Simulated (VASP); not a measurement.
# C in VASP: single point with PBEsol+D3(BJ)

Aim: the single point of C with PBEsol+D3(BJ).

All numbers are computed with VASP 6.6.1; they aren't measurements. Logs are shortened: lines on timing, memory, paths and dates and some standing lists are left out, and cuts for length are marked.

### 1 The cell of the first run

The cell holds a slab with vacuum, 8 atoms: a = 4.917 Å, b = 4.917 Å, c = 21.475 Å, α = 90.00°, β = 90.00°, γ = 120.00°.

### 2 Single point, PBEsol+D3(BJ)

INCAR reads:

```
SYSTEM = C
PREC     = Accurate       ! precision mode
ENCUT    = 520            ! plane-wave cutoff, eV
EDIFF    = 1E-6           ! SCF threshold, eV
ISMEAR   = 0              ! smearing method
SIGMA    = 0.04           ! smearing width, eV
LREAL    = .FALSE.        ! projectors in reciprocal space
LASPH    = .TRUE.         ! aspherical terms in the spheres
NELM     = 120            ! most SCF steps
ALGO     = Normal         ! electronic algorithm
ISIF     = 2              ! what is computed and relaxed
LWAVE    = .FALSE.        ! write WAVECAR
LCHARG   = .TRUE.         ! write CHGCAR
LDIPOL   = .TRUE.       
IDIPOL   = 3            
DIPOL    = 0.5 0.5 0.697
GGA      = PS             ! functional
IVDW     = 12             ! dispersion correction
LELF     = .TRUE.         ! ELF
LVHAR    = .TRUE.       
LVACPOTAV= .TRUE.       
NBANDS   = 26             ! bands
GGA_COMPAT= .FALSE.      
NELMDL   = -8
```

KPOINTS reads:

```
regular mesh
0
G
  9 9 1
  0 0 0
```

POSCAR reads:

```
C
1.0
    4.9167405264      0.0000000000      0.0000000000
   -2.4583702632      4.2580221591      0.0000000000
    0.0000000000      0.0000000000     21.4747325593
C
8
Direct
    0.7526385326      0.6667207671      0.6966774275
    0.7526047571      0.1666256501      0.6965522070
    0.2526337554      0.6667130856      0.6967048371
    0.2525935530      0.1666232348      0.6965486998
    0.9193124403      0.5000410166      0.6965522070
    0.9192540031      0.9999535811      0.6967048371
    0.4193036516      0.5000434319      0.6965486998
    0.4192510988      0.9999458996      0.6966774275
```

Potentials or basis: VASP PAW PBE potentials, release 64 (C).

Launch:

```console
> cat potpaw_PBE.64/C/POTCAR > POTCAR
> mpirun -np 1 vasp_std > vasp.out
```

OUTCAR:

```text
SYSTEM = C
   PREC = Accurate
   ENCUT = 520
   EDIFF = 1E-6
   ISMEAR = 0
   LREAL = .FALSE.
   LASPH = .TRUE.
   NELM = 120
   ISIF = 2
   GGA = PS
   IVDW = 12
   NELMDL = -8
 IVDW          = 12

 ion  position               nearest neighbor table
   1  0.753  0.667  0.697-   6 1.42   7 1.42   5 1.42
   2  0.753  0.167  0.697-   6 1.42   8 1.42   5 1.42
   3  0.253  0.667  0.697-   8 1.42   5 1.42   7 1.42
   4  0.253  0.167  0.697-   8 1.42   6 1.42   7 1.42
   5  0.919  0.500  0.697-   3 1.42   1 1.42   2 1.42
   6  0.919  1.000  0.697-   1 1.42   2 1.42   4 1.42
   7  0.419  0.500  0.697-   1 1.42   3 1.42   4 1.42
   8  0.419  1.000  0.697-   3 1.42   4 1.42   2 1.42

  LATTYP: Found a hexagonal cell.
 ALAT       =     4.9167405264
 C/A-ratio  =     4.3676766028

  Lattice vectors:

 A1 = (   4.9167405264,   0.0000000000,   0.0000000000)
 A2 = (  -2.4583702632,   4.2580221591,   0.0000000000)
 A3 = (   0.0000000000,   0.0000000000,  21.4747325593)

Analysis of symmetry for initial positions (statically):
=====================================================================
 Subroutine PRICEL returns:
 Original cell was already a primitive cell.

 Routine SETGRP: Setting up the symmetry group for a
 hexagonal supercell.

 Subroutine GETGRP returns: Found  2 space group operations
 (whereof  1 operations were pure point group operations)
 out of a pool of 24 trial point group operations.

The static configuration has the point symmetry C_1 .
 The point group associated with its full space group is C_1h.

Analysis of symmetry for dynamics (positions and initial velocities):
=====================================================================
 Subroutine PRICEL returns:
 Original cell was already a primitive cell.

 Routine SETGRP: Setting up the symmetry group for a
 hexagonal supercell.

 Subroutine GETGRP returns: Found  2 space group operations
 (whereof  1 operations were pure point group operations)
 out of a pool of 24 trial point group operations.

The dynamic configuration has the point symmetry C_1 .
 The point group associated with its full space group is C_1h.

 Subroutine INISYM returns: Found  2 space group operations
 (whereof  1 operations are pure point group operations),
 and found     1 'primitive' translations

----------------------------------------------------------------------------------------

                                     Primitive cell

[... 113 lines left out ...]
   NUPDOWN=      -1.0000    fix difference up-down
   EMIN   =  10.00;   EMAX   =-10.00  energy-range for DOS
   EFERMI =   0.00;   METHOD = LEGACY
   ISMEAR =     0;   SIGMA  =   0.04  broadening in eV -4-tet -1-fermi 0-gaus
   EFERMI_NEDOS =   21; number of points for ismear=-14 and -15
   IALGO  =     38    algorithm
   IMIX   =      4    mixing-type and parameters
     AMIX     =   0.40;   BMIX     =  1.00
     AMIX_MAG =   1.60;   BMIX_MAG =  1.00
  volume/ion in A,a.u.               =      56.20       379.24
  Fermi-wavevector in a.u.,A,eV,Ry     =   0.678454  1.282092  6.262762  0.460300
  Thomas-Fermi vector in A             =   1.756362
   LORBIT       =      0    0 simple, 1 ext, 2 COOP (PROOUT), +10 PAW based schemes
   GGA     = PS    functional components
   LHFCALC =     F    Hartree Fock is set to
   AEXX    =    0.0000 exact exchange contribution
   IVDW    =    12    specifies the selected vdW correction
   LEPSILON=     F    determine dielectric tensor
   LRPA    =     F    only Hartree local field effects (RPA)
 non-spin polarized calculation
 Gauss-broadening in eV      SIGMA  =   0.04
  energy-cutoff  :      520.00
  volume of cell :      449.59
 maximum number of plane-waves:     12146
 NGX is ok and might be reduce to    40
   NGX = 19   NGY = 19   NGZ = 79

 dipolmoment           0.000000      0.000000     -0.000000 electrons x Angstroem

 number of electron      32.0000001 magnetization

 dipolmoment           0.000000      0.000000      0.000000 electrons x Angstroem

 Free energy of the ion-electron system (eV)
  ---------------------------------------------------
  ext. energy  EPLUGINS =         0.00000000
  ---------------------------------------------------
  free energy    TOTEN  =       -77.12824968 eV

  energy without entropy =      -77.12713527  energy(sigma->0) =      -77.12769247

 E-fermi :  -2.8958     XC(G=0):  -2.0234

 val. band max:       -2.8960081876   @ k =   0.3333   0.3333   0.0000
 cond. band min:      -2.8955381589   @ k =   0.3333   0.3333   0.0000
 fundamental gap:      0.0004700286
 Fermi energy:        -2.8957731732

 k-point     1 :       0.0000    0.0000    0.0000
  band No.  band energies     occupation
      1     -22.4545      2.00000
      2     -17.1393      2.00000
      3     -17.1361      2.00000
      4     -17.1334      2.00000
      5     -16.1950      2.00000
      6     -16.1937      2.00000
[... 685 lines left out ...]
     25       4.1639      0.00000
     26       4.2452      0.00000

 [... further k-points ...]

------------------------ aborting loop because EDIFF is reached ----------------------------------------

 Edisp (eV)   -0.39300

 E8    (eV) :    -0.2022

  FORCE on cell =-STRESS in cart. coord.  units (eV):
  Direction    XX          YY          ZZ          XY          YZ          ZX
  --------------------------------------------------------------------------------------
  -------------------------------------------------------------------------------------
  Total       0.49155     0.49127    -0.04309     0.00000     0.00000     0.00002
  in kB       1.75173     1.75073    -0.15354     0.00000     0.00000     0.00006
  external pressure =        1.12 kB  Pullay stress =        0.00 kB

 VOLUME and BASIS-vectors are now :
 -----------------------------------------------------------------------------
  energy-cutoff  :      520.00
  volume of cell :      449.59
      direct lattice vectors                 reciprocal lattice vectors
     4.916740526  0.000000000  0.000000000     0.203386775  0.117425411  0.000000000
    -2.458370263  4.258022159  0.000000000     0.000000000  0.234850821  0.000000000
     0.000000000  0.000000000 21.474732559     0.000000000  0.000000000  0.046566354

 POSITION                                       TOTAL-FORCE (eV/Angst)
 -----------------------------------------------------------------------------------
      2.06148      2.83891     14.96096         0.001855     -0.018939     -0.021164
      3.29073      0.70950     14.95827        -0.004080      0.014202      0.025913
     -0.39689      2.83888     14.96155         0.002191     -0.016489     -0.031392
      0.83232      0.70949     14.95820         0.000035      0.015065      0.026643
      3.29073      2.12919     14.95827        -0.004080     -0.014202      0.025913
      2.06148      4.25782     14.96155         0.002191      0.016489     -0.031392
      0.83232      2.12920     14.95820         0.000035     -0.015065      0.026643
     -0.39689      4.25779     14.96096         0.001855      0.018939     -0.021164
 -----------------------------------------------------------------------------------
    total drift:                                0.000043      0.000084      0.000216

  FREE ENERGIE OF THE ION-ELECTRON SYSTEM (eV)
  ---------------------------------------------------
  free  energy   TOTEN  =       -77.5212480525 eV

  energy  without entropy=      -77.5201336424  energy(sigma->0) =      -77.52069085

 vacuum level on the upper side and lower side of the slab         1.408         1.408
```

Run time: 7.7 min. Hardware: 1 thread of Intel Xeon (Emerald Rapids), shared host; peak memory 0.66 GiB.

What came out:

| Quantity | Value |
| --- | --- |
| Free energy | -77.5212 eV |
| Largest force | 0.036 eV/Å |
| Band gap on the k mesh | zero (filled and empty bands touch) |
| Dispersion energy per atom | -0.049 eV |

Forces in eV/Å, atoms in the order of the input:
```
C    0.002 -0.019 -0.021
C   -0.004  0.014  0.026
C    0.002 -0.016 -0.031
C    0.000  0.015  0.027
C   -0.004 -0.014  0.026
C    0.002  0.016 -0.031
C    0.000 -0.015  0.027
C    0.002  0.019 -0.021
```

Caveat: the PAW data sets were made with another functional, which shifts forces and pressure a little.
